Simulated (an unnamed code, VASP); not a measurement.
# Cross-check of TiO2 between VASP and the unnamed code, part 2 of 2

Aim: how closely do two programs agree when they are given the same cell, functional and k mesh? The structure shown is the start of the unnamed-code relaxation below; VASP solves that cell, so the two are compared at the walk's first step.

VASP 6.6.1 and the unnamed code.

So far. Step 3 (VASP: single point, PBE, start cell, pair 1): The run ends at a pressure of 0.47 GPa, with forces up to 0.13 eV/Å.

## Step 6: VASP: single point, PBE, start cell, pair 2

Level of this step: PBE, no spin polarisation; plane waves and PAW (Ti_sv, O) (VASP).

The same cell, functional, mesh and smearing now go to VASP, with its own data sets.

Input file INCAR:

```
SYSTEM = TiO2
PREC = Accurate
ENCUT = 520
EDIFF = 1E-06
NELM = 120
ISMEAR = 0
SIGMA = 0.02
LREAL = .FALSE.
ALGO = Normal
GGA = PE
NBANDS = 18
LASPH = .TRUE.
LORBIT = 11
LWAVE = .FALSE.
LCHARG = .FALSE.
ISIF = 2
LDIPOL = .TRUE.
IDIPOL = 3
DIPOL = 0.5 0.5 0.348
LVHAR = .TRUE.
GGA_COMPAT = .FALSE.
EFERMI = MIDGAP
NELMDL = -8
KPAR = 2
```

Input file POSCAR:

```
TiO2
1.0
    2.8816503617      0.0000000000      0.0000000000
   -1.4408251808      2.4706265939      0.0000000000
    0.0000000000      0.0000000000     28.7000000000
Ti O
1 2
Direct
    0.3333332532      0.6666665064      0.3484320557
    0.6666666266      0.3333332532      0.3876806272
    0.6666666266      0.3333332532      0.3091834843
```

Input file KPOINTS:

```
Automatic mesh
0
Gamma
12 12 1
0 0 0
```

The projector-augmented-wave data sets are Ti_sv and O (PBE family, release 64).

Started as:

```
mpirun -np 2 vasp_std
```

Numbers of over 12 decimals in the logs are rounded to 6 here.

The program printed:

```text
[... set-up lines as in an earlier step ...]
 entering main loop
       N       E                     dE             d eps       ncg     rms          rms(c)
DAV:   1     0.226296846180E+03    0.22630E+03   -0.11894E+04  1892   0.108E+03
DAV:   2     0.187327003355E+01   -0.22442E+03   -0.21599E+03  2100   0.296E+02
DAV:   3    -0.319095120389E+02   -0.33783E+02   -0.33643E+02  2388   0.119E+02
DAV:   4    -0.331939442564E+02   -0.12844E+01   -0.12825E+01  2150   0.221E+01
[...]
DAV:  25    -0.251330144866E+02   -0.16395E-05   -0.10293E-07  1030   0.364E-03    0.474E-04
DAV:  26    -0.251330163499E+02   -0.18633E-05   -0.60146E-08  1132   0.111E-03    0.428E-04
DAV:  27    -0.251330168919E+02   -0.54209E-06   -0.46803E-08  1026   0.195E-03
   1 F= -.25133017E+02 E0= -.25133017E+02  d E =0.000000E+00
```

Parts of OUTCAR (step 6):

```text
  Total        0.5479756      0.9900339      0.2469031      0.0000000      0.0000000      0.0000000
  in kB        4.2967637      7.7630134      1.9360066      0.0000000      0.0000000      0.0000000
  external PRESSURE =       4.6652613 kB  Pullay stress =       0.0000000 kB

 POSITION                                       TOTAL-FORCE (eV/Angst)
 -----------------------------------------------------------------------------------
      0.00000      1.64708     10.00000        -0.000000     -0.009650      0.000000
      1.44083      0.82354     11.12643         0.000000      0.004825      0.133802
      1.44083      0.82354      8.87357         0.000000      0.004825     -0.133802
 -----------------------------------------------------------------------------------
    total drift:                                0.000000      0.000028      0.000054

  FREE ENERGIE OF THE ION-ELECTRON SYSTEM (eV)
  ---------------------------------------------------
  free  energy   TOTEN  =       -25.1330168919 eV

  energy  without entropy=      -25.1330168919  energy(sigma->0) =      -25.13301689

[... 1 part as in an earlier step ...]

[... 2 further parts left out ...]
[key lines of the parts left out:]
E-fermi :  -5.9604
```

The run ends at a pressure of 0.47 GPa, with forces up to 0.13 eV/Å.

## Step 7: Comparison

Forces (eV/Å; atoms numbered as in POSCAR):

```csv
atom,"unnamed code x, y, z","VASP x, y, z"
Ti1,"0.000, -0.005, 0.000","0.000, -0.010, 0.000"
O2,"0.000, 0.003, 0.059","0.000, 0.005, 0.134"
O3,"0.000, 0.003, -0.059","0.000, 0.005, -0.134"
```

The forces differ by 35 meV/Å r.m.s., which is 55.9 % of the r.m.s. force of 0.063 eV/Å (both taken over all components). Where the cell holds vacuum, a pressure given here is an average over it and none of the material.

## Step 8: unnamed code: relaxation, PBE

The two programs are compared at the cell with which this relaxation starts, whose forces are those of its first step.

The structure compared here is the start of the unnamed-code relaxation; VASP solves that cell, so the two are compared at the walk's first step.

Input file input.yaml:

```yaml
crystal:
  lattice:
    - [2.7952008508, 0.0, 0.0]
    - [-1.3976004254, 2.495582418, 0.0]
    - [0.0, 0.0, 28.7]
  atoms:
    - { symbol: Ti, position: [0.3334399823, 0.6668799646, 0.3484320557] }
    - { symbol: O, position: [0.6666133422, 0.3332266844, 0.3878197314] }
    - { symbol: O, position: [0.6666133422, 0.3332266844, 0.30904438] }
  periodic: [true, true, false]
kpoints:
  mp_grid: { grid: [12, 12, 1] }
hamiltonian:
  xc: pbe
  pseudopotentials: { kind: paw, paw: { folder: soft_1 } }
scf:
  occupations: { method: gaussian, width: 0.02 }
output:
  forces: true
  stress: true
  eigenvalues: true
relax:
  adjacent_minimum: "off"
  f_tol: 0.001
  max_steps: 60
```

Started as:

```
dft run input.yaml --threads 4 --pin off --max-ram 16384MiB --backend cpu --events-out ev --progress --plain --runs-dir out
```

The program printed:

```text
[...]
Crystal: 3 atoms, lattice volume = 200.201 Å³
Basis set: ecut = 420 eV, 3927 PW (Γ), exchange–correlation on 40×40×384 points (8 copies of the dense FFT grid, shifted against one another)
Bands: 16, of which v1, the nominal top of the filled ones, is band 12 counted from 1 (11 counted from 0)
Symmetry: 4 space group operations
[...]
--- Relaxed structure (5 steps of the walk, 5 accepted, 0 SCFs on fresh bases) ---
  F+E_penalty+E_count = -3636.93083664 eV   max|allowed force component| = 1.697e-4 eV/Å
  cell:  # Å, volume = 200.2013 Å³
    - [2.7952008508, 0.0, 0.0]
    - [-1.3976004254, 2.495582418, 0.0]
    - [0.0, 0.0, 28.7]
  atoms:
    - { symbol: Ti, position: [0.333610, 0.667220, 0.348432] }
    - { symbol: O, position: [0.666528, 0.333057, 0.387895] }
    - { symbol: O, position: [0.666528, 0.333057, 0.308969] }
[key lines of the parts left out:]
SCF converged after 2 iterations
Free energy (F): -3636.930837 eV
Fermi energy:    -7.996570 eV
P = ½ c Tr σ = 4.0256 N/m
```

The job ended after 31 s (4 threads of Arm Neoverse N1, shared host; peak memory 0.53 GiB).

## Step 9: VASP: single point, PBE, start cell, pair 3

The same cell, functional, mesh and smearing now go to VASP, with its own data sets.

INCAR is that of step 6.

Input file POSCAR:

```
TiO2
1.0
    2.7952008508      0.0000000000      0.0000000000
   -1.3976004254      2.4955824180      0.0000000000
    0.0000000000      0.0000000000     28.7000000000
Ti O
1 2
Direct
    0.3334399994      0.6668799988      0.3484320557
    0.6666134114      0.3332268227      0.3878197212
    0.6666134114      0.3332268227      0.3090443901
```

KPOINTS is that of step 6.

Started as:

```
mpirun -np 2 vasp_std
```

The program printed:

```text
[... set-up lines as in an earlier step ...]
 entering main loop
       N       E                     dE             d eps       ncg     rms          rms(c)
DAV:   1     0.231999137057E+03    0.23200E+03   -0.11839E+04  1900   0.108E+03
DAV:   2     0.174718669030E+01   -0.23025E+03   -0.22241E+03  2136   0.301E+02
DAV:   3    -0.317514765999E+02   -0.33499E+02   -0.33372E+02  2380   0.120E+02
DAV:   4    -0.329977283588E+02   -0.12463E+01   -0.12447E+01  2186   0.216E+01
[...]
DAV:  26    -0.250955694364E+02   -0.21062E-05   -0.73037E-08  1128   0.156E-03    0.319E-04
DAV:  27    -0.250955705190E+02   -0.10826E-05   -0.48804E-08  1062   0.204E-03    0.356E-04
DAV:  28    -0.250955707914E+02   -0.27241E-06   -0.15023E-08  1022   0.120E-03
   1 F= -.25095571E+02 E0= -.25095571E+02  d E =0.000000E+00
```

Hardware: 2 MPI ranks of Intel Xeon Platinum 8124M at 3.00GHz (Skylake/Cascade Lake), shared host.

Parts of OUTCAR (step 9):

```text
  Total        2.7020138      1.2299200      0.2796947      0.0000000      0.0000000      0.0000000
  in kB       21.6237649      9.8428439      2.2383498      0.0000000      0.0000000      0.0000000
  external PRESSURE =      11.2349862 kB  Pullay stress =       0.0000000 kB

 POSITION                                       TOTAL-FORCE (eV/Angst)
 -----------------------------------------------------------------------------------
      0.00000      1.66425     10.00000         0.000000      0.032398      0.000000
      1.39760      0.83159     11.13043         0.000000     -0.016199      0.146562
      1.39760      0.83159      8.86957         0.000000     -0.016199     -0.146562
 -----------------------------------------------------------------------------------
    total drift:                                0.000000     -0.000051      0.000028

  FREE ENERGIE OF THE ION-ELECTRON SYSTEM (eV)
  ---------------------------------------------------
  free  energy   TOTEN  =       -25.0955707914 eV

  energy  without entropy=      -25.0955707914  energy(sigma->0) =      -25.09557079

[... 1 part as in an earlier step ...]

[... 2 further parts left out ...]
[key lines of the parts left out:]
E-fermi :  -5.9704
```

The run ends at a pressure of 1.12 GPa, with forces up to 0.15 eV/Å.

## Step 10: Differences

Forces (eV/Å; atoms numbered as in POSCAR):

```
atom        unnamed x, y, z           VASP x, y, z
 Ti1    0.000, 0.019, 0.000    0.000, 0.032, 0.000
  O2   0.000, -0.009, 0.067   0.000, -0.016, 0.147
  O3  0.000, -0.009, -0.067  0.000, -0.016, -0.147
```

The forces differ by 38 meV/Å r.m.s., which is 53.7 % of the r.m.s. force of 0.070 eV/Å (both taken over all components). Where the cell holds vacuum, a pressure given here is an average over it and none of the material.

## Step 11: What came out

| Quantity | Value |
| --- | --- |
| r.m.s. force difference (single point, PBE, start cell, pair 1) | 35 meV/Å |
| r.m.s. force difference (single point, PBE, start cell, pair 2) | 35 meV/Å |
| r.m.s. force difference (single point, PBE, start cell, pair 3) | 38 meV/Å |

**Reading.** The r.m.s. force difference is 38 meV/Å (single point, PBE, start cell, pair 3), beyond the 12 meV/Å picked in this series as the mark of a large difference. What causes the difference of the single point, PBE, start cell, pair 1 pair stays open here. What causes the difference of the single point, PBE, start cell, pair 2 pair stays open here. What causes the difference of the single point, PBE, start cell, pair 3 pair stays open here. 13 further pairs of this series are not shown here. How closely two codes agree says nothing of how well the functional describes the real material.

[Lines on the potential files, build, host, timing and source positions are cut from VASP's logs without a mark.]

[Logs are printed without paths, hosts, clocks, repeated set-up lines and the standing remarks that a program may print on its own settings, such as how far it seeks lower states.]

[Hosts, paths, dates, database ids (printed as entryN), source tags and the programs' standing remarks are cut or masked in the printed files.]

[VASP runs that did not converge can be left out without a line of their own.]
